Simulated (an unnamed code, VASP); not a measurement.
# AlP in two plane-wave programs

Wanted: the spread between two codes on one cell, functional and k mesh. The cell is generated by rule, not measured, and may not be a known phase. The structure shown is the end of the unnamed-code relaxation below.

Main program and level: unnamed code; plane waves, with VASP 6.6.1 beside it; PBE.

The structure was built from a prototype and need not be the compound's stable phase.

## 1. Set-up

Symmetry: F-43m, No. 216, cubic system. The conventional cell has a = 5.509 Å, b = 5.509 Å, c = 5.509 Å, α = 90.00°, β = 90.00°, γ = 90.00°. Al has 4 P at 2.39 Å nearest. Nearest to P lie 4 Al at 2.39 Å. Farther neighbours are not listed. That group holds within 0.01 Å; judged at 0.001 Å it is R3m (No. 160).

## 2. The unnamed code: relaxation, PBE

The unnamed code runs on its default PAW (the set named soft_2) files.

This run makes the geometry at which the two programs are then compared.

input.yaml

```yaml
crystal:
  lattice:
    - [3.896, 0.0, 0.0]
    - [-1.948, 3.3740349731, 0.0]
    - [0.0, 0.0, 9.543871488]
  atoms:
    - { symbol: Al, position: [0.0, 0.0, 0.0] }
    - { symbol: P, position: [0.0, 0.0, 0.25] }
    - { symbol: Al, position: [0.3333333333, 0.6666666667, 0.3333333333] }
    - { symbol: P, position: [0.3333333333, 0.6666666667, 0.5833333333] }
    - { symbol: Al, position: [0.6666666667, 0.3333333333, 0.6666666667] }
    - { symbol: P, position: [0.6666666667, 0.3333333333, 0.9166666667] }
kpoints:
  mp_grid: { grid: [8, 8, 4] }
scf:
  occupations: { method: fixed }
  max_iter: 120
hamiltonian:
  xc: pbe
output: {}
relax:
  f_tol: 0.01
  max_steps: 40
  cell: { fix: [a, b, angles] }
```

Launch:

```bash
$ dft run input.yaml --threads 4 --pin off --max-ram 10240MiB --backend cpu --events-out ev --progress --plain --runs-dir out
```

Numbers of over 12 decimals in the logs are rounded to 6 here.

The log of the run:

```text
Engine: dft, x86_64-unknown-linux-gnu
Pseudopotentials: kind: paw
Pseudopotential: Al, paw, valence charge 3, recommended cutoff 420 eV (normal), Al.paw
Pseudopotential: P, paw, valence charge 5, recommended cutoff 420 eV (normal), P.paw
Functional definition: PBE
  parameter kappa = 0.804
  parameter beta = 0.066725
  exchange = pbe_x(kappa = kappa, mu = beta*pi^2/3)
  correlation = pbe_c(beta = beta)
Crystal: 6 atoms, lattice volume = 125.456 Å³
Basis set: ecut = 420 eV, 2515 PW (Γ), exchange–correlation on 54×54×128 points (8 copies of the dense FFT grid, shifted against one another)
Bands: 18, of which v1, the nominal top of the filled ones, is band 12 counted from 1 (11 counted from 0)
Symmetry: 18 space group operations
Space group: R3m (ITA 160), of the structure as read, at distance tolerance 5.0e-5 Å
k-points: 35 of 256 (time reversal used)
Non-local potential: Al, projectors of the file, l = 0: 2, l = 1: 2, l = 2: 1
Non-local potential: P, projectors of the file, l = 0: 2, l = 1: 2, l = 2: 2
PAW form: soft (Blöchl's): semilocal exchange-correlation on the pseudo side does not see the compensation charge
PAW one-centre angular grid: Al, 110 points (default); XC on 64 Gauss nodes
PAW one-centre angular grid: P, 110 points (default); XC on 64 Gauss nodes
Initial density: superposition of atomic densities (neutral atoms: chi_scale 0, normalization atom), corrected by the library's trained network
Initial wavefunctions: pseudopotential atomic-orbital guess
Functional: x = pbe(κ = 0.804, μ = 0.219515), c = pbe(β = 0.066725)
SCF iter   1: F=—  HF=-3883.332166 eV  |F-HF|=—  |Δ(HF+E_count)|=         —  Δρ=1.39e-3  dr2=4.25e-3  ethr=1.77e-3  ⟨swp⟩=5.9  Hψ=3501  notcnv=0  defer=109
preconditioner: auto → Resta (q_TF=auto, 2.071 Å⁻¹)  ε∞=4.7  [insulator: Δε(μ)=1.617 eV  Ē_g=8.408 eV  n_scr=24 (ndim 8)  ℏωp=16.2 eV  f_vac=0.000  ε∞_Penn≈4.7]
SCF iter   2: F=—  HF=-3883.331271 eV  |F-HF|=—  |Δ(HF+E_count)|=   8.95e-4  Δρ=6.48e-4  dr2=8.62e-4  ethr=1.77e-5  ⟨swp⟩=3.3  Hψ=1372  notcnv=0  defer=138
SCF iter   3: F=—  HF=-3883.331322 eV  |F-HF|=—  |Δ(HF+E_count)|=   5.07e-5  Δρ=1.66e-4  dr2=4.46e-5  ethr=3.59e-6  ⟨swp⟩=2.7  Hψ=1020  notcnv=0  defer=103
automatic band count: iteration 3 solves 17 bands in place of 18: the levels show a gap, and the empty bands left out lie too high to hold charge; the band table lists the bands solved (type scf.n_extra_bands for more)
SCF iter   4: F=—  HF=-3883.331263 eV  |F-HF|=—  |Δ(HF+E_count)|=   5.84e-5  Δρ=2.78e-5  dr2=1.08e-6  ethr=1.86e-7  ⟨swp⟩=2.3  Hψ=1004  notcnv=0  defer=90
iter 5 did not close the SCF: its close was put off for the readings that it lacked (scf_convergence_deferred on its scf_iter line)
SCF iter   5: F=-3883.331265 eV  HF=-3883.331265 eV  |F-HF|=8.45e-8  |Δ(HF+E_count)|=   2.00e-6  Δρ=6.78e-6  dr2=6.64e-8  ethr=4.51e-9  ⟨swp⟩=2.1  Hψ=984  notcnv=0  defer=94
SCF iter   6: F=-3883.331265 eV  HF=-3883.331265 eV  |F-HF|=1.42e-9  |Δ(HF+E_count)|=   1.07e-7  Δρ=9.56e-7  dr2=1.38e-9  ethr=2.76e-10  ⟨swp⟩=3.0  Hψ=2431  notcnv=0
SCF 1 converged in 6 iterations: F = -3883.331265 eV  dr2 = 1.38e-9
  greatest PAW one-centre occupation: 0.780 electrons in one spin orbital (limit 2), on the P atom at site 5 (counted from 0), in its partial waves of l = 0
relax step   1: F+E_penalty+E_count = -3883.33126535 eV  Δ(F+E_penalty+E_count) = +0.000e0 eV  max|allowed force component| = 3.657e-4 eV/Å  Δτ_max = 0.0000 Å  P = -0.098 GPa  Ω = 125.456 Å³  fix = [a, b, alpha, beta, gamma]  reactions: a -0.090, b -0.090 GPa  (6 SCF iters, dr2 threshold 1.00e-7 eV, accepted)
[...]
relax step   2: F+E_penalty+E_count = -3883.33131008 eV  Δ(F+E_penalty+E_count) = -4.472e-5 eV  max|allowed force component| = 2.012e-3 eV/Å  Δτ_max = 0.0004 Å  P = -0.043 GPa  Ω = 125.374 Å³  energy of the carried Pulay correction = +1.532e-5 eV  fix = [a, b, alpha, beta, gamma]  reactions: a -0.059, b -0.059 GPa  (4 SCF iters, dr2 threshold 3.21e-8 eV, accepted)
[...]
relax step   3: F+E_penalty+E_count = -3883.33129802 eV  Δ(F+E_penalty+E_count) = +1.206e-5 eV  max|allowed force component| = 2.005e-3 eV/Å  Δτ_max = 0.0000 Å  P = -0.043 GPa  Ω = 125.374 Å³  fix = [a, b, alpha, beta, gamma]  reactions: a -0.059, b -0.059 GPa  stress off target by 1.18e-2 GPa on what of the cell is left free  SCF on the basis re-selected at this cell (its energy is not comparable with the rows above)  (4 SCF iters)
basis re-selected at this cell: Δ(F+E_penalty+E_count) = +1.206e-5 eV, ΔP = -0.000 GPa vs the last step (what re-selecting the basis moved, of the pressure what is left beyond the Pulay correction that the steps carried, after the strain that the cell walked since its last selection, with what the two solves' SCF thresholds leave and, on support functions, any second-order correction that the steps lacked; it is no m [...]
SCF converged after 4 iterations
Free energy (F): -3883.331298 eV
Harris-Foulkes:  -3883.331298 eV  (|F-HF|=4.46e-11)
Internal energy: -3883.331298 eV  (E = F + TS)
E sigma→0 (E₀):  -3883.331298 eV
Fermi energy:    4.794887 eV
--- Per-component energies (eV) ---
  E_band       = 9.937474
  E_kinetic    = 279.273567
  E_local      = -252.501872  (includes V_loc(G=0)·N_el)
  E_nonlocal   = 133.279493
  E_hartree    = 76.416699
  E_xc         = -303.740319
  E_vxc        = -269.044527  (∫ρ·V_xc dr)
  E_paw        = -3110.504852  (= ΣΔE_a)
  E_vpaw       = -33.902553  (= ΣTr[D̂ρ^β])
  E_aug_tail   = 0.000003  (compensation charges beyond the density's cutoff)
  E_ewald      = -705.554016
  E_smearing   = -0.000000  (= −TS)
  E_closure    = 0.000000  (closes the sum)
  Σ components = -3883.331298   (vs F -3883.331298, Δ=0.00e0)
--- Forces (eV/Å), atoms counted from 1 ---
  atom   1  Al     0.00000000    -0.00000000     0.00200553
  atom   2  P     -0.00000000     0.00000000    -0.00200510
  atom   3  Al    -0.00000000    -0.00000000     0.00200553
  atom   4  P     -0.00000000     0.00000000    -0.00200510
  atom   5  Al     0.00000000    -0.00000000     0.00200553
  atom   6  P     -0.00000000     0.00000000    -0.00200510
  max |Σ_I F_I| component: 1.31e-6 eV/Å
--- Stress (GPa, compression-positive) ---
       -0.059105       0.000000       0.000000
        0.000000      -0.059105       0.000000
       -0.000000       0.000000      -0.011840
  P = ⅓ Tr σ = -0.0433 GPa (-0.433 kbar)
--- Relaxed structure (2 steps of the walk, 2 accepted, 1 SCFs on fresh bases) ---
  F+E_penalty+E_count = -3883.33129802 eV   max|allowed force component| = 2.005e-3 eV/Å   (the final SCF, on the basis selected at the relaxed cell)
  cell:  # Å, volume = 125.3740 Å³
    - [3.896000, 0, 0]
    - [-1.948000, 3.374035, 0]
    - [0, 0, 9.537595]
  atoms:
    - { symbol: Al, position: [0, 0, -4.045277816075269e-5] }
    - { symbol: P, position: [0, 0, 0.250040] }
    - { symbol: Al, position: [0.333333, 0.666667, 0.333293] }
    - { symbol: P, position: [0.333333, 0.666667, 0.583374] }
    - { symbol: Al, position: [0.666667, 0.333333, 0.666626] }
    - { symbol: P, position: [0.666667, 0.333333, 0.916707] }
```

Elapsed: 3.8 s, on 4 threads of Intel Xeon Platinum 8488C (Sapphire Rapids), shared host; peak memory 0.47 GiB.

The column dr2 measures how far the density is from self-consistency, as an energy; F and HF (Harris–Foulkes) agree once it is small.

## 3. VASP: single point, PBE

The same cell, functional and mesh now go to VASP, with its own data sets.

Lines of VASP's logs that name or quote its potential files are left out.

INCAR

```
SYSTEM = AlP
PREC = Accurate
ENCUT = 500
EDIFF = 1E-06
NELM = 120
ISMEAR = 0
SIGMA = 0.01
LREAL = .FALSE.
ALGO = Normal
GGA = PE
NBANDS = 18
LORBIT = 11
LWAVE = .FALSE.
LCHARG = .FALSE.
ISIF = 2
LASPH = .TRUE.
GGA_COMPAT = .FALSE.
EFERMI = MIDGAP
KPAR = 2
```

POSCAR

```
AlP
1.0
    3.8960000000      0.0000000000      0.0000000000
   -1.9480000000      3.3740349731      0.0000000000
    0.0000000000      0.0000000000      9.5375946974
Al P
3 3
Direct
    0.0000000000      0.0000000000      0.9999595472
    0.3333333333      0.6666666667      0.3332928806
    0.6666666667      0.3333333333      0.6666262139
    0.0000000000      0.0000000000      0.2500404528
    0.3333333333      0.6666666667      0.5833737861
    0.6666666667      0.3333333333      0.9167071194
```

KPOINTS

```
Automatic mesh
0
Gamma
8 8 4
0 0 0
```

Potentials, in the order of the species: Al and P (PBE family, release 64).

Launch:

```bash
$ mpirun -np 2 vasp_std
```

The log of the run:

```text
[banner, memory and clock lines left out]
running    2 mpi-ranks, on    1 nodes
 distrk:  each k-point on    1 cores,    2 groups
 distr:  one band on    1 cores,    1 groups

 POSCAR found type information on POSCAR AlP
 POSCAR found :  2 types and       6 ions
 LDA part: xc-table for (Slater+PW92), standard interpolation
 POSCAR, INCAR and KPOINTS ok, starting setup
 FFT: planning ... GRIDC
 FFT: planning ... GRID_SOFT
 FFT: planning ... GRID
 WAVECAR not read
 entering main loop
       N       E                     dE             d eps       ncg     rms          rms(c)
DAV:   1     0.632107641390E+02    0.63211E+02   -0.88527E+03  1260   0.102E+03
DAV:   2    -0.271387879080E+02   -0.90350E+02   -0.87735E+02  1592   0.156E+02
DAV:   3    -0.320918394895E+02   -0.49531E+01   -0.49390E+01  1654   0.384E+01
DAV:   4    -0.321540181695E+02   -0.62179E-01   -0.62137E-01  1710   0.511E+00
DAV:   5    -0.321552924542E+02   -0.12743E-02   -0.12741E-02  1732   0.688E-01    0.764E+00
DAV:   6    -0.312494508442E+02    0.90584E+00   -0.17961E+00  1394   0.533E+00    0.494E+00
DAV:   7    -0.311322557007E+02    0.11720E+00   -0.70891E-01  1594   0.349E+00    0.208E+00
DAV:   8    -0.311311487066E+02    0.11070E-02   -0.57266E-02  1420   0.116E+00    0.322E-01
DAV:   9    -0.311311828210E+02   -0.34114E-04   -0.21511E-03  1550   0.275E-01    0.130E-01
DAV:  10    -0.311316767668E+02   -0.49395E-03   -0.77218E-04  1438   0.169E-01    0.342E-02
DAV:  11    -0.311316655266E+02    0.11240E-04   -0.79474E-05  1714   0.393E-02    0.304E-02
DAV:  12    -0.311316686740E+02   -0.31474E-05   -0.51564E-06  1488   0.138E-02    0.174E-02
DAV:  13    -0.311316696814E+02   -0.10073E-05   -0.54288E-06  1588   0.104E-02    0.453E-03
DAV:  14    -0.311316694732E+02    0.20816E-06   -0.13933E-07   826   0.208E-03
   1 F= -.31131669E+02 E0= -.31131669E+02  d E =0.000000E+00
```

OUTCAR, selected parts (step 3):

```text
ion  position               nearest neighbor table
   1  0.000  0.000  1.000-   4 2.39   6 2.39   6 2.39   6 2.39
   2  0.333  0.667  0.333-   5 2.39   4 2.39   4 2.39   4 2.39
   3  0.667  0.333  0.667-   6 2.39   5 2.39   5 2.39   5 2.39
   4  0.000  0.000  0.250-   1 2.39   2 2.39   2 2.39   2 2.39
   5  0.333  0.667  0.583-   2 2.39   3 2.39   3 2.39   3 2.39
   6  0.667  0.333  0.917-   3 2.39   1 2.39   1 2.39   1 2.39

  LATTYP: Found a hexagonal cell.
 ALAT       =     3.8960000000
 C/A-ratio  =     2.4480479203

 Subroutine GETGRP returns: Found  6 space group operations
 (whereof  6 operations were pure point group operations)

The static configuration has the point symmetry C_3v.

 Found     35 irreducible k-points:

   k-points           NKPTS =     35   k-points in BZ     NKDIM =     35   number of bands    NBANDS=     18

   dimension x,y,z NGX =    28 NGY =   28 NGZ =   70
   dimension x,y,z NGXF=    56 NGYF=   56 NGZF=  140

   ENCUT  =  500.0 eV  36.75 Ry    6.06 a.u.   7.10  7.10 17.39*2*pi/ulx,y,z

   NELECT =      24.0000    total number of electrons

 k-points in reciprocal lattice and weights: Automatic mesh
   0.00000000  0.00000000  0.00000000       0.004
   0.12500000  0.00000000  0.00000000       0.023
   0.25000000  0.00000000  0.00000000       0.023
   0.37500000  0.00000000  0.00000000       0.023
   0.50000000  0.00000000  0.00000000       0.012
   0.12500000  0.12500000  0.00000000       0.023
   0.25000000  0.12500000  0.00000000       0.047
   0.37500000  0.12500000  0.00000000       0.047
   0.25000000  0.25000000  0.00000000       0.023
[...]
0.25000000  0.25000000  0.50000000       0.023
   0.37500000  0.25000000  0.50000000       0.023

 average (electrostatic) potential at core
       1 -75.3440       2 -75.3440       3 -75.3440       4 -82.8286       5 -82.8286
       6 -82.8286

 E-fermi :   5.1567

 k-point     1 :       0.0000    0.0000    0.0000
  band No.  band energies     occupation
    ...
      8       3.7359      2.00000
      9       3.7359      2.00000
     10       4.3373      2.00000
     11       4.3373      2.00000
     12       4.3430      2.00000
     13       7.2859      0.00000
     14       7.2859      0.00000
     15       7.4181      0.00000
     16       8.8612      0.00000
     17       8.8612      0.00000
    ...

 k-point     2 :       0.1250    0.0000    0.0000
  band No.  band energies     occupation
    ...
      8       3.2934      2.00000
      9       3.3147      2.00000
     10       3.7768      2.00000
     11       4.1121      2.00000
     12       4.2140      2.00000
     13       7.7818      0.00000
     14       7.9948      0.00000
     15       8.0384      0.00000
     16       8.8132      0.00000
     17       9.1772      0.00000
    ...

 k-point     3 :       0.2500    0.0000    0.0000
  band No.  band energies     occupation
    ...
      8       2.2346      2.00000
      9       2.7976      2.00000
     10       3.5156      2.00000
     11       3.6724      2.00000
     12       3.8069      2.00000
     13       7.1046      0.00000
     14       7.9827      0.00000
     15       8.0746      0.00000
     16       8.6368      0.00000
     17       9.0585      0.00000
    ...

  Total       -0.1225415     -0.1225415     -0.0851530      0.0000000      0.0000000      0.0000000
  in kB       -1.5659800     -1.5659800     -1.0881858      0.0000000      0.0000000      0.0000000
  external PRESSURE =      -1.4067153 kB  Pullay stress =       0.0000000 kB

  energy-cutoff  :      500.00
  volume of cell :      125.37
      direct lattice vectors                 reciprocal lattice vectors
     3.896000000  0.000000000  0.000000000     0.256673511  0.148190521  0.000000000
    -1.948000000  3.374034973  0.000000000     0.000000000  0.296381042  0.000000000
     0.000000000  0.000000000  9.537594697     0.000000000  0.000000000  0.104848238

 POSITION                                       TOTAL-FORCE (eV/Angst)
 -----------------------------------------------------------------------------------
      0.00000      0.00000      9.53721        -0.000000     -0.000000      0.002014
     -0.00000      2.24936      3.17881        -0.000000      0.000000      0.002014
      1.94800      1.12468      6.35801        -0.000000      0.000000      0.002014
      0.00000      0.00000      2.38478         0.000000      0.000000     -0.002014
     -0.00000      2.24936      5.56398         0.000000      0.000000     -0.002014
      1.94800      1.12468      8.74318         0.000000      0.000000     -0.002014
 -----------------------------------------------------------------------------------
    total drift:                               -0.000000     -0.000000      0.000007

  FREE ENERGIE OF THE ION-ELECTRON SYSTEM (eV)
  ---------------------------------------------------
  free  energy   TOTEN  =       -31.1316694732 eV

  energy  without entropy=      -31.1316694732  energy(sigma->0) =      -31.13166947

 total charge
# of ion       s       p       d       tot
------------------------------------------
    1        0.394   0.374   0.000   0.768
    2        0.394   0.374   0.000   0.768
    3        0.394   0.374   0.000   0.768
    4        1.010   1.579   0.000   2.589
    5        1.010   1.579   0.000   2.589
    6        1.010   1.579   0.000   2.589
--------------------------------------------------
tot          4.213   5.860   0.000  10.073

[... 3 further parts left out ...]
```

The run ends at a pressure of -0.14 GPa, with forces up to 0.0020 eV/Å.

## 4. Comparison

Known differences besides the potentials themselves: fixed occupations in the unnamed code, narrow Gaussian smearing in VASP; the cutoff is 420 eV in the unnamed code and 500 eV in VASP; the unnamed code's pressure holds a Pulay correction, VASP's none. Total energies have different zeros and are not compared.

Both answers:

```tsv
quantity	unnamed code	VASP	difference
pressure (GPa)	-0.04	-0.14	+0.10
gap on the k mesh (eV)	1.630	1.627	+0.002
```

A gap on the mesh is an upper bound, since the band edges may lie between its points.

## 5. Summary of results

```yaml
difference_in_gap_on_the_k_mesh_single_point_pbe: 0.0022 eV
```

**Reading.** The difference in gap on the k mesh is 0.0022 eV (single point, PBE), within the 0.08 eV picked in this series as the mark of a large difference. Such differences can come from data sets, numerical settings and the points named under the comparisons, not from the functional's error against experiment.

[Lines on the potential files, build, host, timing and source positions are cut from VASP's logs without a mark.]

[Logs are printed without paths, hosts, clocks, repeated set-up lines and the standing remarks that a program may print on its own settings, such as how far it seeks lower states.]

[Hosts, paths, dates, database ids (printed as entryN), source tags and the programs' standing remarks are cut or masked in the printed files.]

[VASP runs that did not converge can be left out without a line of their own.]
